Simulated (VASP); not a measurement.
Level of theory: PBEsol GGA, VASP's PBE PAW potentials (set 64) (plane waves; VASP). For the alloy's cell: Settings: 400 eV cut-off, 8×8×2 Γ-centred mesh, tetrahedra with Blöchl corrections, potentials Zn S Cd.

```json
[
 {"end member": "CdS (wurtzite)", "E (eV/atom)": "-3.4073", "V (Å³/atom)": "24.71", "gap (eV)": "1.10"},
 {"end member": "ZnS (wurtzite)", "E (eV/atom)": "-3.7909", "V (Å³/atom)": "19.22", "gap (eV)": "2.17"}
]
```

An ordered cell with a fraction 0.75 of the second end member relaxes to

```cif
data_CdS4Zn3
_chemical_formula_sum 'Zn3 S4 Cd1'
_space_group_name_H-M_alt 'P3m1'
_space_group_IT_number 156
_space_group_name_Hall 'P 3 -2"'
_cell_length_a 3.85173
_cell_length_b 3.85173
_cell_length_c 12.76004
_cell_angle_alpha 90.000
_cell_angle_beta 90.000
_cell_angle_gamma 120.000
loop_
_atom_site_label
_atom_site_type_symbol
_atom_site_symmetry_multiplicity
_atom_site_Wyckoff_symbol
_atom_site_fract_x
_atom_site_fract_y
_atom_site_fract_z
_atom_site_occupancy
Zn1 Zn 1 c 0.66667 0.33333 0.24043 1
Zn2 Zn 1 b 0.33333 0.66667 0.00060 1
Zn3 Zn 1 c 0.66667 0.33333 0.75999 1
S1 S 1 c 0.66667 0.33333 0.42147 1
S2 S 1 b 0.33333 0.66667 0.18257 1
S3 S 1 c 0.66667 0.33333 0.94198 1
S4 S 1 b 0.33333 0.66667 0.70162 1
Cd1 Cd 1 b 0.33333 0.66667 0.50535 1
```

Problem. Estimate the mixing energy, the deviation from a linear volume and the gap.

Solution. Its energy is -3.6719 eV/atom, so the mixing energy is 23 meV/atom. The volume of 20.49 Å³/atom lies -0.5 % from the linear mean. The gap is 1.54 eV against a linear mean of 1.90 eV, a bowing parameter of 1.9 eV for this ordering.
